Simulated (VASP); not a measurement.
```xyz
3
Lattice="0.0000 3.1477 3.1477 3.1477 0.0000 3.1477 3.1477 3.1477 0.0000" Properties=species:S:1:pos:R:3 pbc="T T T"
Mg     1.5739     1.5739     1.5739
Mg     4.7216     4.7216     4.7216
Ge     0.0000     0.0000     0.0000
```

Computed with r2SCAN meta-GGA, VASP's PBE PAW potentials (set 64) (plane waves; VASP). Settings: 520 eV cut-off, 6×6×6 Γ-centred mesh, Gaussian smearing of 0.050 eV, potentials Mg Ge_d.

Problem. Give the stress tensor in GPa (positive for a compressed cell).

Solution. 
```
1.89  0.00  0.00
0.00  1.89  0.00
0.00  0.00  1.89
```
The pressure is its mean diagonal, 1.89 GPa.

The compound is Mg2Ge in the antifluorite structure. This cell is one point of a volume scan, at 0.97 of the reference volume.
